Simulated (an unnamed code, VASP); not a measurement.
# InSe: VASP beside the unnamed code, part 3 of 3

Aim: how closely do two programs agree when they are given the same cell, functional and k mesh? The cell is taken from a series of runs on this material, whose earlier steps may have relaxed, scaled, displaced or heated it; both programs get it as it stands.

VASP 6.6.1 and the unnamed code.

So far: The starting structure; the unnamed code: zone-centre phonons, LDA; VASP: zone-centre phonons, LDA.

### 3. VASP: zone-centre phonons, LDA (continued)

Level of this step: LDA; plane waves and PAW (In_d, Se) (VASP).

Parts of OUTCAR (step 3):

```text
ion  position               nearest neighbor table
   1  0.333  0.667  0.574-   3 2.57   3 2.57   3 2.57   2 2.66
   2  0.333  0.667  0.426-   4 2.57   4 2.57   4 2.57   1 2.66
   3  0.667  0.333  0.642-   1 2.57   1 2.57   1 2.57
   4  0.667  0.333  0.358-   2 2.57   2 2.57   2 2.57

  LATTYP: Found a hexagonal cell.
 ALAT       =     3.9028898702
 C/A-ratio  =     4.6375892234

 Subroutine GETGRP returns: Found 12 space group operations
 (whereof 12 operations were pure point group operations)

The static configuration has the point symmetry D_3h.

 Found     12 irreducible k-points:

   k-points           NKPTS =     12   k-points in BZ     NKDIM =     12   number of bands    NBANDS=     25

   dimension x,y,z NGX =    28 NGY =   28 NGZ =  140
   dimension x,y,z NGXF=    56 NGYF=   56 NGZF=  280

   ENCUT  =  500.0 eV  36.75 Ry    6.06 a.u.   7.12  7.12 33.00*2*pi/ulx,y,z

   NELECT =      38.0000    total number of electrons

 k-points in reciprocal lattice and weights: Automatic mesh
   0.00000000  0.00000000  0.00000000       0.012
   0.11111111  0.00000000  0.00000000       0.074
   0.22222222  0.00000000  0.00000000       0.074
   0.33333333  0.00000000  0.00000000       0.074
   0.44444444  0.00000000  0.00000000       0.074
   0.11111111  0.11111111  0.00000000       0.074
   0.22222222  0.11111111  0.00000000       0.148
   0.33333333  0.11111111  0.00000000       0.148
   0.44444444  0.11111111  0.00000000       0.074
   0.22222222  0.22222222  0.00000000       0.074
   0.33333333  0.22222222  0.00000000       0.148
   0.33333333  0.33333333  0.00000000       0.025

 average (electrostatic) potential at core
       1-101.4934       2-101.4934       3 -65.1310       4 -65.1310

  Total        1.9833904      1.9833904      2.6122896      0.0000000      0.0000000     -0.0000000
  in kB       13.3087414     13.3087414     17.5287160      0.0000000      0.0000000     -0.0000000
  external PRESSURE =      14.7153996 kB  Pullay stress =       0.0000000 kB

  energy-cutoff  :      500.00
  volume of cell :      238.77
      direct lattice vectors                 reciprocal lattice vectors
     3.902889870  0.000000000  0.000000000     0.256220399  0.147928916  0.000000000
    -1.951444935  3.380001776  0.000000000     0.000000000  0.295857833  0.000000000
     0.000000000  0.000000000 18.100000002     0.000000000  0.000000000  0.055248619

 POSITION                                       TOTAL-FORCE (eV/Angst)
 -----------------------------------------------------------------------------------
     -0.00000      2.25333     10.38180        -0.000000      0.000000     -0.007772
     -0.00000      2.25333      7.71820        -0.000000      0.000000      0.007772
      1.95144      1.12667     11.62337         0.000000     -0.000000      0.515427
      1.95144      1.12667      6.47663         0.000000     -0.000000     -0.515427
 -----------------------------------------------------------------------------------
    total drift:                               -0.000000      0.000000     -0.000000

 MACROSCOPIC STATIC DIELECTRIC TENSOR (including local field effects in DFT)
 ------------------------------------------------------
           4.252029     0.000000     0.000000
          -0.000000     4.252029     0.000000
           0.000000     0.000000     1.637989
 ------------------------------------------------------

 PIEZOELECTRIC TENSOR (including local field effects)  for field in x, y, z        (C/m^2)
          XX          YY          ZZ          XY          YZ          ZX
  --------------------------------------------------------------------------------
  x     0.00000     0.00000     0.00000     0.27480     0.00000     0.00000
  y     0.27480    -0.27480     0.00000     0.00000     0.00000     0.00000
  z     0.00000     0.00000     0.00000     0.00000    -0.00000     0.00000

 BORN EFFECTIVE CHARGES (including local field effects) (in |e|, cummulative output)
 ---------------------------------------------------------------------------------
 ion    1
    1     2.29390     0.00000     0.00000
    2     0.00000     2.29390     0.00000
    3    -0.00000     0.00000     0.27220
 ion    2
    1     2.29390     0.00000     0.00000
    2     0.00000     2.29390    -0.00000
    3    -0.00000     0.00000     0.27220
 ion    3
    1    -2.29390     0.00000     0.00000
    2     0.00000    -2.29390     0.00000
    3     0.00000     0.00000    -0.27220
 ion    4
    1    -2.29390     0.00000     0.00000
    2     0.00000    -2.29390     0.00000
    3     0.00000     0.00000    -0.27220

 Eigenvectors and eigenvalues of the dynamical matrix
 ----------------------------------------------------

   1 f  =    7.456556 THz    46.850925 2PiTHz  248.723946 cm-1    30.837825 meV
             X         Y         Z           dx          dy          dz
     -0.000000  2.253335 10.381800    -0.000000   -0.000000    0.613246
     -0.000000  2.253335  7.718200    -0.000000   -0.000000   -0.613246
      1.951445  1.126667 11.623373     0.000000    0.000000   -0.352036
      1.951445  1.126667  6.476627     0.000000    0.000000    0.352036

   2 f  =    6.316258 THz    39.686221 2PiTHz  210.687696 cm-1    26.121933 meV
             X         Y         Z           dx          dy          dz
     -0.000000  2.253335 10.381800    -0.000000    0.000000    0.451775
     -0.000000  2.253335  7.718200    -0.000000    0.000000    0.451775
      1.951445  1.126667 11.623373     0.000000   -0.000000   -0.543966
      1.951445  1.126667  6.476627     0.000000   -0.000000   -0.543966

   3 f  =    5.911638 THz    37.143918 2PiTHz  197.191025 cm-1    24.448560 meV
             X         Y         Z           dx          dy          dz
     -0.000000  2.253335 10.381800    -0.000002   -0.451774   -0.000000
     -0.000000  2.253335  7.718200    -0.000002   -0.451774   -0.000000
      1.951445  1.126667 11.623373     0.000002    0.543967    0.000000
      1.951445  1.126667  6.476627     0.000002    0.543967   -0.000000

   4 f  =    5.911638 THz    37.143918 2PiTHz  197.191025 cm-1    24.448560 meV
             X         Y         Z           dx          dy          dz
     -0.000000  2.253335 10.381800    -0.451774    0.000002   -0.000000
     -0.000000  2.253335  7.718200    -0.451774    0.000002   -0.000000
      1.951445  1.126667 11.623373     0.543967   -0.000002    0.000000
      1.951445  1.126667  6.476627     0.543967   -0.000002    0.000000

   5 f  =    5.766230 THz    36.230294 2PiTHz  192.340741 cm-1    23.847202 meV
             X         Y         Z           dx          dy          dz
     -0.000000  2.253335 10.381800     0.000001   -0.433713    0.000000
     -0.000000  2.253335  7.718200    -0.000001    0.433713    0.000000
      1.951445  1.126667 11.623373    -0.000001    0.558474   -0.000000
      1.951445  1.126667  6.476627     0.000001   -0.558474    0.000000

   6 f  =    5.766230 THz    36.230294 2PiTHz  192.340741 cm-1    23.847202 meV
             X         Y         Z           dx          dy          dz
     -0.000000  2.253335 10.381800    -0.433713   -0.000001    0.000000
     -0.000000  2.253335  7.718200     0.433713    0.000001    0.000000
      1.951445  1.126667 11.623373     0.558474    0.000001   -0.000000
      1.951445  1.126667  6.476627    -0.558474   -0.000001   -0.000000

   7 f  =    3.670443 THz    23.062071 2PiTHz  122.432788 cm-1    15.179724 meV
             X         Y         Z           dx          dy          dz
     -0.000000  2.253335 10.381800     0.000000    0.000000   -0.352036
     -0.000000  2.253335  7.718200     0.000000   -0.000000    0.352036
      1.951445  1.126667 11.623373    -0.000000   -0.000000   -0.613246
      1.951445  1.126667  6.476627    -0.000000    0.000000    0.613246

   8 f  =    0.983545 THz     6.179793 2PiTHz   32.807515 cm-1     4.067612 meV
             X         Y         Z           dx          dy          dz
     -0.000000  2.253335 10.381800     0.000114    0.558474    0.000000
     -0.000000  2.253335  7.718200    -0.000114   -0.558474    0.000000
      1.951445  1.126667 11.623373     0.000089    0.433713    0.000000
      1.951445  1.126667  6.476627    -0.000089   -0.433713    0.000000

   9 f  =    0.983545 THz     6.179793 2PiTHz   32.807515 cm-1     4.067612 meV
             X         Y         Z           dx          dy          dz
     -0.000000  2.253335 10.381800    -0.558474    0.000114    0.000000
     -0.000000  2.253335  7.718200     0.558474   -0.000114    0.000000
      1.951445  1.126667 11.623373    -0.433713    0.000089    0.000000
      1.951445  1.126667  6.476627     0.433713   -0.000089    0.000000

  10 f/i=    0.004376 THz     0.027497 2PiTHz    0.145976 cm-1     0.018099 meV
             X         Y         Z           dx          dy          dz
     -0.000000  2.253335 10.381800     0.115043   -0.531663    0.000000
     -0.000000  2.253335  7.718200     0.115043   -0.531663    0.000000
      1.951445  1.126667 11.623373     0.095545   -0.441555    0.000000
      1.951445  1.126667  6.476627     0.095545   -0.441555    0.000000

  11 f/i=    0.004376 THz     0.027497 2PiTHz    0.145976 cm-1     0.018099 meV
             X         Y         Z           dx          dy          dz
     -0.000000  2.253335 10.381800    -0.531663   -0.115043   -0.000000
     -0.000000  2.253335  7.718200    -0.531663   -0.115043   -0.000000
      1.951445  1.126667 11.623373    -0.441555   -0.095545   -0.000000
      1.951445  1.126667  6.476627    -0.441555   -0.095545   -0.000000

  12 f/i=    0.004683 THz     0.029421 2PiTHz    0.156192 cm-1     0.019365 meV
             X         Y         Z           dx          dy          dz
     -0.000000  2.253335 10.381800    -0.000000    0.000000    0.543966
     -0.000000  2.253335  7.718200    -0.000000    0.000000    0.543966
      1.951445  1.126667 11.623373    -0.000000    0.000000    0.451775
      1.951445  1.126667  6.476627    -0.000000    0.000000    0.451775

 MACROSCOPIC STATIC DIELECTRIC TENSOR IONIC CONTRIBUTION
 ------------------------------------------------------
           1.191827     0.000000    -0.000000
           0.000000     1.191827     0.000000
          -0.000000     0.000000     0.014700
 ------------------------------------------------------

 ELASTIC MODULI CONTR FROM IONIC RELAXATION (kBar)
 Direction    XX          YY          ZZ          XY          YZ          ZX
 --------------------------------------------------------------------------------
 XX        -235.0770    -83.9819   -151.2193     -0.0000     -0.0000      0.0000
 YY         -83.9819   -235.0770   -151.2193      0.0000     -0.0000      0.0000
 ZZ        -151.2193   -151.2193   -501.7313     -0.0000      0.0000     -0.0000
 XY          -0.0000      0.0000     -0.0000    -75.5475     -0.0000     -0.0000
 YZ          -0.0000      0.0000      0.0000     -0.0000   -172.8796     -0.0000
 ZX           0.0000      0.0000     -0.0000     -0.0000     -0.0000   -207.6439
 --------------------------------------------------------------------------------

 PIEZOELECTRIC TENSOR IONIC CONTR  for field in x, y, z        (C/m^2)
          XX          YY          ZZ          XY          YZ          ZX
  --------------------------------------------------------------------------------
  x    -0.00000     0.00000    -0.00000    -0.28235    -0.00000    -0.00000
  y    -0.28235     0.28235     0.00000    -0.00000     0.00000    -0.00000
  z    -0.00000    -0.00000     0.00000     0.00000    -0.00000     0.00000
```

The dielectric response converges more slowly with the mesh than energies do, so tensor and charges may still move on a finer one.

### 4. Differences

Known differences besides the potentials themselves: fixed occupations in the unnamed code, narrow Gaussian smearing in VASP; the unnamed code cuts the interaction across the vacuum, VASP repeats the sheet without a dipole correction; VASP's response is taken on the typed mesh, the unnamed code refines its own for the field response alone; the data sets hold 58 valence electrons in the unnamed code (on norm-conserving files, of PseudoDojo where its log says so) and 38 in VASP; the cutoff is 1170.09 eV in the unnamed code and 500 eV in VASP; VASP's log shows a relativistic correction to its local exchange, the unnamed code's none. Total energies have different zeros and are not compared.

The two programs side by side:

| quantity | unnamed code | VASP | difference |
| --- | --- | --- | --- |
| optical mode 1 to 2 (cm⁻¹) | 32.9 | 32.8 | +0.1 |
| optical mode 3 (cm⁻¹) | 121.5 | 122.4 | -0.79 % |
| optical mode 4 to 5 (cm⁻¹) | 191.8 | 192.3 | -0.31 % |
| optical mode 6 to 7 (cm⁻¹) | 196.4 | 197.2 | -0.38 % |
| optical mode 8 (cm⁻¹) | 210.6 | 210.7 | -0.05 % |
| optical mode 9 (cm⁻¹) | 247.2 | 248.7 | -0.62 % |

Not compared: the dielectric constant (it scales with the vacuum, whose height the programs need not share). Modes are paired by rising frequency, not by their patterns, so a pair may set unlike modes beside each other; they are those without the splitting of longitudinal modes. Where the cell holds vacuum, a pressure given here is an average over it and none of the material.

### 5. Other set-ups

Further runs change the set-up of one program: the unnamed code's method, potentials or start, or VASP's data sets, cutoff or form of LDA. The table gives the unnamed code less VASP for each quantity, since a change that brings one quantity closer may part another.

| run | optical mode 1 to 2 (cm⁻¹) | optical mode 3 (%) | optical mode 4 to 5 (%) | optical mode 6 to 7 (%) | optical mode 8 (%) | optical mode 9 (%) |
| --- | --- | --- | --- | --- | --- | --- |
| as above | 0.11 | -0.79 | -0.31 | -0.38 | -0.046 | -0.62 |
| VASP with the data sets In_sv_GW and Se and a cutoff of 600 eV | -3.1 | 0.21 | -0.78 | -0.87 | 0.52 | 0.12 |

### 6. What came out

```yaml
r_m_s_difference_of_the_optical_zone_centre_modes_each_program_s_sorted_by_frequency_zone_centre_phonons_lda: 0.76 cm⁻¹
difference_in_optical_mode_3_zone_centre_phonons_lda: -0.8 %
```

The r.m.s. difference of the optical zone-centre modes, each program's sorted by frequency is 0.76 cm⁻¹ (zone-centre phonons, LDA). The data sets hold unlike numbers of valence electrons (58 in the unnamed code and 38 in VASP), so part of the differences may come from the potentials. Among the rows given in per cent, the largest difference of the zone-centre phonons, LDA pair is in optical mode 3, -0.8 %. Zone-centre phonons, LDA, VASP with the data sets In_sv_GW and Se and a cutoff of 600 eV: the difference in optical mode 1 to 2 goes from 0.11 to -3.1 cm⁻¹; the difference in optical mode 3 goes from -0.79 to 0.21 %; the difference in optical mode 4 to 5 goes from -0.31 to -0.78 %; the difference in optical mode 6 to 7 goes from -0.38 to -0.87 %; the difference in optical mode 8 goes from -0.046 to 0.52 %; the difference in optical mode 9 goes from -0.62 to 0.12 %. Such differences can come from data sets, numerical settings and the points named under the comparisons, not from the functional's error against experiment.

[Lines on the potential files, build, host, timing and source positions are cut from VASP's logs without a mark.]

[Logs are printed without paths, hosts, clocks, repeated set-up lines and the standing remarks that a program may print on its own settings, such as how far it seeks lower states.]

[Hosts, paths, dates, database ids (printed as entryN), source tags and the programs' standing remarks are cut or masked in the printed files.]

[VASP runs that did not converge can be left out without a line of their own.]
